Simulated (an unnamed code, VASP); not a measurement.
# CoSi2 (CoSi2 strained to the junction's net): VASP beside the unnamed code, part 2 of 2

One calculation is typed for both programs; each brings its own data sets. How far apart do they land? The cell is generated by rule, not measured, and may not be a known phase. Of the first pair: The structure shown is the start of the unnamed-code relaxation below; VASP solves that cell, so the two are compared at the walk's first step.

VASP 6.6.1 and the unnamed code.

So far: The structure; the unnamed code: relaxation, PBE; VASP: single point, PBE, start cell, pair 1.

### Step 3. VASP: single point, PBE, start cell, pair 1 (continued)

Level of this step: PBE, no spin polarisation; plane waves and PAW (Si, Co); invented cell (VASP).

Numbers of over 12 decimals in the logs are rounded to 6 here.

OUTCAR, selected parts (step 3):

```text
ion  position               nearest neighbor table
   1  0.000  0.000  0.000-   9 2.30   7 2.35   7 2.35   7 2.35   6 2.70   2 2.70   6 2.70   2 2.70
                             2 2.70   6 2.70
   2  0.333  0.667  0.167-   8 2.30   7 2.35   7 2.35   7 2.35   3 2.70   3 2.70   3 2.70   1 2.70
                             1 2.70   1 2.70
   3  0.667  0.333  0.333-   7 2.30   8 2.35   8 2.35   8 2.35   2 2.70   2 2.70   2 2.70   4 2.70
                             4 2.70   4 2.70
   4  0.000  0.000  0.500-   9 2.30   8 2.35   8 2.35   8 2.35   3 2.70   3 2.70   5 2.70   5 2.70
                             5 2.70   3 2.70
   5  0.333  0.667  0.667-   8 2.30   9 2.35   9 2.35   9 2.35   6 2.70   6 2.70   6 2.70   4 2.70
                             4 2.70   4 2.70
   6  0.667  0.333  0.833-   7 2.30   9 2.35   9 2.35   9 2.35   5 2.70   5 2.70   5 2.70   1 2.70
                             1 2.70   1 2.70
   7  0.667  0.333  0.083-   3 2.30   6 2.30   2 2.35   1 2.35   1 2.35   1 2.35   2 2.35   2 2.35

  LATTYP: Found a hexagonal cell.
 ALAT       =     3.8500000000
 C/A-ratio  =     2.3846940260

 Subroutine GETGRP returns: Found 12 space group operations
 (whereof  6 operations were pure point group operations)

The static configuration has the point symmetry C_3v.
 The point group associated with its full space group is D_3d.

 Found     50 irreducible k-points:

   k-points           NKPTS =     50   k-points in BZ     NKDIM =     50   number of bands    NBANDS=     34

   dimension x,y,z NGX =    30 NGY =   30 NGZ =   70
   dimension x,y,z NGXF=    60 NGYF=   60 NGZF=  140

   ENCUT  =  520.0 eV  38.22 Ry    6.18 a.u.   7.16  7.16 17.07*2*pi/ulx,y,z

   NELECT =      51.0000    total number of electrons

 k-points in reciprocal lattice and weights: Automatic mesh
   0.00000000  0.00000000  0.00000000       0.002
   0.08333333  0.00000000  0.00000000       0.014
   0.16666667  0.00000000  0.00000000       0.014
   0.25000000  0.00000000  0.00000000       0.014
   0.33333333  0.00000000  0.00000000       0.014
   0.41666667  0.00000000  0.00000000       0.014
   0.50000000  0.00000000  0.00000000       0.007
   0.08333333  0.08333333  0.00000000       0.014
   0.16666667  0.08333333  0.00000000       0.028
[...]
-0.25000000 -0.41666667  0.33333333       0.028
   0.33333333  0.33333333  0.33333333       0.009

 average (electrostatic) potential at core
       1 -79.7807       2 -79.7807       3 -79.7807       4 -79.7807       5 -79.7807
       6 -79.7807       7 -78.5277       8 -78.5277       9 -78.5277

 E-fermi :   9.7837

 k-point     1 :       0.0000    0.0000    0.0000
  band No.  band energies     occupation
    ...
     16       7.8371      2.00000
     17       7.9589      2.00000
     18       7.9589      2.00000
     19       8.1632      2.00000
     20       8.1632      2.00000
     21      10.1447      0.05266
     22      10.1447      0.05266
     23      10.1448      0.05265
     24      10.1448      0.05265
     25      10.2942      0.01206
    ...

 k-point     2 :       0.0833    0.0000    0.0000
  band No.  band energies     occupation
    ...
     18       8.0735      2.00000
     19       8.1180      2.00000
     20       8.1258      2.00000
     21       9.5139      1.87387
     22       9.6519      1.57777
     23      10.1538      0.04821
     24      10.3851      0.00488
     25      10.4153      0.00361
     26      11.8448      0.00000
     27      11.9066      0.00000
    ...

 k-point     3 :       0.1667    0.0000    0.0000
  band No.  band energies     occupation
    ...
     19       8.2094      2.00000
     20       8.2421      2.00000
     21       8.9964      1.99924
     22       9.1270      1.99719
     23       9.7113      1.34710
     24      10.1007      0.08060
     25      10.3365      0.00791
     26      11.1747      0.00000
     27      11.2544      0.00000
     28      11.6213      0.00000
    ...

  Total       -4.4310211     -4.4310216      1.3975195      0.0000000      0.0000000      0.0000000
  in kB      -60.2377708    -60.2377778     18.9986585      0.0000000      0.0000000      0.0000000
  external PRESSURE =     -33.8256300 kB  Pullay stress =       0.0000000 kB

  energy-cutoff  :      520.00
  volume of cell :      117.85
      direct lattice vectors                 reciprocal lattice vectors
     3.850000000  0.000000000  0.000000000     0.259740260  0.149961100  0.000000000
    -1.925000000  3.334198000  0.000000000     0.000000000  0.299922200  0.000000000
     0.000000000  0.000000000  9.181072000     0.000000000  0.000000000  0.108919743

 POSITION                                       TOTAL-FORCE (eV/Angst)
 -----------------------------------------------------------------------------------
      0.00000      0.00000      0.00000         0.000000     -0.000000      0.269366
      0.00000      2.22280      1.53018        -0.000000      0.000000     -0.269366
      1.92500      1.11140      3.06036        -0.000000     -0.000000      0.269366
      0.00000      0.00000      4.59054        -0.000000      0.000000     -0.269366
      0.00000      2.22280      6.12072        -0.000000     -0.000000      0.269366
      1.92500      1.11140      7.65089        -0.000000      0.000000     -0.269366
      1.92500      1.11140      0.76509         0.000000     -0.000000     -0.000000
      0.00000      2.22280      3.82545        -0.000000      0.000000     -0.000000
      0.00000      0.00000      6.88580         0.000000      0.000000     -0.000000
 -----------------------------------------------------------------------------------
    total drift:                                0.000000      0.000000      0.000000

  FREE ENERGIE OF THE ION-ELECTRON SYSTEM (eV)
  ---------------------------------------------------
  free  energy   TOTEN  =       -57.8797808216 eV

  energy  without entropy=      -57.7793619476  energy(sigma->0) =      -57.82957138

 total charge
# of ion       s       p       d       tot
------------------------------------------
    1        0.719   0.858   0.000   1.577
    2        0.719   0.858   0.000   1.577
    3        0.719   0.858   0.000   1.577
    4        0.719   0.858   0.000   1.577
    5        0.719   0.858   0.000   1.577
    6        0.719   0.858   0.000   1.577
    7        0.529   0.693   7.573   8.796
    8        0.529   0.693   7.573   8.796
    9        0.529   0.693   7.573   8.796
--------------------------------------------------
tot          5.900   7.227  22.720  35.847

[... 3 further parts left out ...]
```

This run has no spin polarisation, so a moment on Co, if there is one, isn't seen. Its electron count is odd, so without a moment it is a metal by construction.

### Step 4. Differences

Known differences besides the potentials themselves: the data sets hold 75 valence electrons in the unnamed code (on its default PAW (the set named soft_2) files) and 51 in VASP; the cutoff is 420 eV in the unnamed code and 520 eV in VASP. Total energies have different zeros and are not compared.

Forces (eV/Å; atoms numbered as in POSCAR):

| atom | unnamed code x, y, z | VASP x, y, z |
| --- | --- | --- |
| Si1 | 0.000, 0.000, 0.270 | 0.000, 0.000, 0.269 |
| Si2 | 0.000, 0.000, -0.270 | 0.000, 0.000, -0.269 |
| Si3 | 0.000, 0.000, 0.270 | 0.000, 0.000, 0.269 |
| Si4 | 0.000, 0.000, -0.270 | 0.000, 0.000, -0.269 |
| Si5 | 0.000, 0.000, 0.270 | 0.000, 0.000, 0.269 |
| Si6 | 0.000, 0.000, -0.270 | 0.000, 0.000, -0.269 |
| Co7 | 0.000, 0.000, 0.000 | 0.000, 0.000, 0.000 |
| Co8 | 0.000, 0.000, 0.000 | 0.000, 0.000, 0.000 |
| Co9 | 0.000, 0.000, 0.000 | 0.000, 0.000, 0.000 |

The forces differ by 0.1 meV/Å r.m.s., which is 0.1 % of the r.m.s. force of 0.127 eV/Å (both taken over all components).

### Step 5. The unnamed code: relaxation, PBE

This run makes the geometry at which the two programs are then compared.

The structure compared here is the end of the unnamed-code relaxation.

This is the run of step 2 again, met here at its other cell.

### Step 6. VASP: single point, PBE, cell relaxed in part, pair 2

The same cell, functional, mesh and smearing now go to VASP, with its own data sets.

INCAR reads:

```
SYSTEM = CoSi2
PREC = Accurate
ENCUT = 600
EDIFF = 1E-06
NELM = 120
ISMEAR = -1
SIGMA = 0.1
LREAL = .FALSE.
ALGO = Normal
GGA = PE
NBANDS = 34
LASPH = .TRUE.
LORBIT = 11
LWAVE = .FALSE.
LCHARG = .FALSE.
ISIF = 2
GGA_COMPAT = .FALSE.
KPAR = 2
```

POSCAR reads:

```
CoSi2
1.0
    3.8500000000      0.0000000000      0.0000000000
   -1.9250000000      3.3341978046      0.0000000000
    0.0000000000      0.0000000000      9.1821848782
Si Co
6 3
Direct
    0.0000000000      0.0000000000      0.0025561388
    0.3333333333      0.6666666667      0.1641105279
    0.6666666667      0.3333333333      0.3358894721
    0.0000000000      0.0000000000      0.4974438612
    0.3333333333      0.6666666667      0.6692228055
    0.6666666667      0.3333333333      0.8307771945
    0.6666666667      0.3333333333      0.0833333333
    0.3333333333      0.6666666667      0.4166666667
    0.0000000000      0.0000000000      0.7500000000
```

KPOINTS reads:

```
Automatic mesh
0
Gamma
12 12 3
0 0 0
```

The projector-augmented-wave data sets are Si and Co (PBE family, release 64).

Command:

```
$ mpirun -np 2 vasp_std
```

Log:

```text
[... set-up lines as in an earlier step ...]
 entering main loop
       N       E                     dE             d eps       ncg     rms          rms(c)
DAV:   1     0.341847505349E+03    0.34185E+03   -0.22870E+04  3400   0.168E+03
DAV:   2    -0.317027827931E+02   -0.37355E+03   -0.35835E+03  3400   0.362E+02
DAV:   3    -0.608405969239E+02   -0.29138E+02   -0.27628E+02  4092   0.114E+02
DAV:   4    -0.621317753885E+02   -0.12912E+01   -0.12774E+01  4294   0.226E+01
[...]
DAV:  14    -0.578984540475E+02    0.26674E-04   -0.15174E-04  5158   0.152E-01    0.182E-02
DAV:  15    -0.578984556416E+02   -0.15942E-05   -0.74711E-06  3890   0.147E-02    0.604E-03
DAV:  16    -0.578984565081E+02   -0.86642E-06   -0.31385E-07  2130   0.559E-03
   1 F= -.57898457E+02 E0= -.57848374E+02  d E =-.100165E+00
```

OUTCAR, selected parts (step 6):

```text
  Total       -3.8617806     -3.8617806     -0.1003027     -0.0000000      0.0000000     -0.0000000
  in kB      -52.4928376    -52.4928376     -1.3634053     -0.0000000      0.0000000     -0.0000000
  external PRESSURE =     -35.4496935 kB  Pullay stress =       0.0000000 kB

 POSITION                                       TOTAL-FORCE (eV/Angst)
 -----------------------------------------------------------------------------------
      0.00000      0.00000      0.02347        -0.000000     -0.000000      0.000504
     -0.00000      2.22280      1.50689         0.000000     -0.000000     -0.000504
      1.92500      1.11140      3.08420        -0.000000      0.000000      0.000504
      0.00000      0.00000      4.56762         0.000000     -0.000000     -0.000504
     -0.00000      2.22280      6.14493         0.000000     -0.000000      0.000504
      1.92500      1.11140      7.62835         0.000000     -0.000000     -0.000504
      1.92500      1.11140      0.76518        -0.000000      0.000000      0.000000
     -0.00000      2.22280      3.82591         0.000000     -0.000000      0.000000
      0.00000      0.00000      6.88664        -0.000000     -0.000000      0.000000
 -----------------------------------------------------------------------------------
    total drift:                                0.000000     -0.000000     -0.000000

  FREE ENERGIE OF THE ION-ELECTRON SYSTEM (eV)
  ---------------------------------------------------
  free  energy   TOTEN  =       -57.8984565081 eV

  energy  without entropy=      -57.7982915211  energy(sigma->0) =      -57.84837401

[... 1 part as in an earlier step ...]

[... 2 further parts left out ...]
[key lines of the parts left out:]
E-fermi :   9.7812
```

The run ends at a pressure of -3.54 GPa, with forces up to 5.0e-4 eV/Å.

### Step 7. Comparison

What differs besides the data sets and the points named for the pairs above, as far as they apply: the data sets hold 75 valence electrons in the unnamed code (on its default PAW (the set named soft_2) files) and 51 in VASP; the cutoff is 420 eV in the unnamed code and 600 eV in VASP; the unnamed code's pressure holds a Pulay correction, VASP's none. Total energies have different zeros and are not compared.

Compared:

| quantity | unnamed code | VASP | difference |
| --- | --- | --- | --- |
| pressure (GPa) | -3.41 | -3.54 | +0.13 |

### Step 8. Results

```yaml
r_m_s_force_difference_single_point_pbe_start_cell_pair_1: 0.15 meV/Å
difference_in_pressure_single_point_pbe_cell_relaxed_in_part_pair_2: 0.13 GPa
```

The difference in pressure is 0.13 GPa (single point, PBE, cell relaxed in part, pair 2), within the 1 GPa picked in this series as the mark of a large difference. The data sets hold unlike numbers of valence electrons (75 in the unnamed code and 51 in VASP), so part of the differences may come from the potentials. How closely two codes agree says nothing of how well the functional describes the real material.

[Lines on the potential files, build, host, timing and source positions are cut from VASP's logs without a mark.]

[Logs are printed without paths, hosts, clocks, repeated set-up lines and the standing remarks that a program may print on its own settings, such as how far it seeks lower states.]

[Hosts, paths, dates, database ids (printed as entryN), source tags and the programs' standing remarks are cut or masked in the printed files.]

[VASP runs that did not converge can be left out without a line of their own.]
